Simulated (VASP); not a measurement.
Computed with PBEsol GGA, VASP's PBE PAW potentials (set 64) (plane waves; VASP).

The input files of a VASP run:

### INCAR
```
! general
SYSTEM              = Si
PREC                = Accurate
ENCUT               = 500
LREAL               = .FALSE.
LASPH               = .TRUE.

! electronic loop
EDIFF               = 1E-6
NELM                = 100
ALGO                = Normal

! smearing
ISMEAR              = 0
SIGMA               = 0.05

! functional
GGA                 = PS

! ions
IBRION              = 2
NSW                 = 30
ISIF                = 3
EDIFFG              = -0.01

! output
LWAVE               = .FALSE.
LCHARG              = .FALSE.

! other
LATTICE_CONSTRAINTS = .FALSE. .FALSE. .TRUE.
```

File KPOINTS:
```
kpoints
0
G
  6 6 4
```

POSCAR:
```
Si
1
    3.7381557075     0.0000000000     0.0000000000
    0.0000000000     3.7381557075     0.0000000000
    0.0000000000     0.0000000000     5.5412680226
Si
4
Direct
  0.0000000000   0.0000000000   0.0000000000
  0.5000000000   0.0000000000   0.2500000000
  0.5000000000   0.5000000000   0.5000000000
  0.0000000000   0.5000000000   0.7500000000
```

POTCAR, in this order: Si (PBE.64 set). Program: vasp_std.

The run wrote:

### OSZICAR
```
       N       E                     dE             d eps       ncg     rms          rms(c)
DAV:   1     0.289883190936E+02    0.28988E+02   -0.59544E+03   720   0.103E+03
DAV:   2    -0.211113276676E+02   -0.50100E+02   -0.45951E+02   988   0.139E+02
DAV:   3    -0.233485097559E+02   -0.22372E+01   -0.22055E+01   936   0.287E+01
DAV:   4    -0.233873015401E+02   -0.38792E-01   -0.38734E-01   872   0.454E+00
DAV:   5    -0.233880937375E+02   -0.79220E-03   -0.79200E-03   912   0.579E-01    0.734E+00
DAV:   6    -0.230464235438E+02    0.34167E+00   -0.16661E-01   788   0.228E+00    0.443E+00
DAV:   7    -0.228949747939E+02    0.15145E+00   -0.31577E-01   792   0.320E+00    0.281E-01
DAV:   8    -0.228957849934E+02   -0.81020E-03   -0.17383E-02   812   0.900E-01    0.916E-02
DAV:   9    -0.228958987388E+02   -0.11375E-03   -0.49727E-04   904   0.158E-01    0.784E-02
DAV:  10    -0.228959373495E+02   -0.38611E-04   -0.11344E-04   804   0.683E-02    0.390E-02
DAV:  11    -0.228959379484E+02   -0.59894E-06   -0.24800E-06   844   0.118E-02
   1 F= -.22895938E+02 E0= -.22895938E+02  d E =-.228959E+02
       N       E                     dE             d eps       ncg     rms          rms(c)
DAV:   1    -0.228960242384E+02   -0.86889E-04   -0.12491E-03   796   0.223E-01    0.289E-02
DAV:   2    -0.228960146184E+02    0.96200E-05   -0.46750E-05   808   0.460E-02    0.188E-02
DAV:   3    -0.228960064112E+02    0.82072E-05   -0.11656E-05   812   0.193E-02    0.473E-03
DAV:   4    -0.228960062976E+02    0.11362E-06   -0.36297E-07   432   0.461E-03
   2 F= -.22896006E+02 E0= -.22896006E+02  d E =-.683492E-04
```

**OUTCAR**
```
------------------------ aborting loop because EDIFF is reached ----------------------------------------
  FORCE on cell =-STRESS in cart. coord.  units (eV):
  Direction    XX          YY          ZZ          XY          YZ          ZX
  --------------------------------------------------------------------------------------
  Total        2.5446612      2.5446612     -0.0105557      0.0000000      0.0000000      0.0000000
  in kB       52.5794864     52.5794864     -0.2181097      0.0000000      0.0000000      0.0000000
  external PRESSURE =      34.9802877 kB  Pullay stress =       0.0000000 kB
  volume of cell :       77.54
      direct lattice vectors                 reciprocal lattice vectors
     3.738155707  0.000000000  0.000000000     0.267511596  0.000000000  0.000000000
     0.000000000  3.738155707  0.000000000     0.000000000  0.267511596  0.000000000
     0.000000000  0.000000000  5.548932345     0.000000000  0.000000000  0.180214848
 POSITION                                       TOTAL-FORCE (eV/Angst)
 -----------------------------------------------------------------------------------
      3.73816      0.00000      5.54893         0.000000      0.000000      0.000000
      1.86908      0.00000      1.38723        -0.000000     -0.000000     -0.000000
      1.86908      1.86908      2.77447        -0.000000      0.000000      0.000000
      0.00000      1.86908      4.16170        -0.000000     -0.000000     -0.000000
 -----------------------------------------------------------------------------------
    total drift:                               -0.000000      0.000000      0.000000
  FREE ENERGIE OF THE ION-ELECTRON SYSTEM (eV)
  ---------------------------------------------------
  free  energy   TOTEN  =       -22.8960062976 eV

  energy  without entropy=      -22.8960056186  energy(sigma->0) =      -22.89600596

 reached required accuracy - stopping structural energy minimisation
```
(Selected blocks of OUTCAR.)

File CONTCAR:
```
Si
   1.00000000000000
     3.7381557074999998    0.0000000000000000    0.0000000000000000
     0.0000000000000000    3.7381557074999998    0.0000000000000000
     0.0000000000000000    0.0000000000000000    5.5489323454548938
  Si
     4
Direct
     1.0000000000000000    0.0000000000000000    1.0000000000000000
     0.5000000000000000    0.0000000000000000    0.2500000000000000
     0.5000000000000000    0.5000000000000000    0.5000000000000000
     0.0000000000000000    0.5000000000000000    0.7500000000000000
```

The compound is Si in the diamond structure. This is a bulk cell without surfaces, strained like a film on a substrate: both in-plane lengths are held at a nominal strain of about -3 %, and only c relaxes. The 6 × 6 × 4 mesh is coarse for Si, so the stresses and the relaxed c carry some mesh error. Symmetry was kept, so distortions that lower it aren't found.
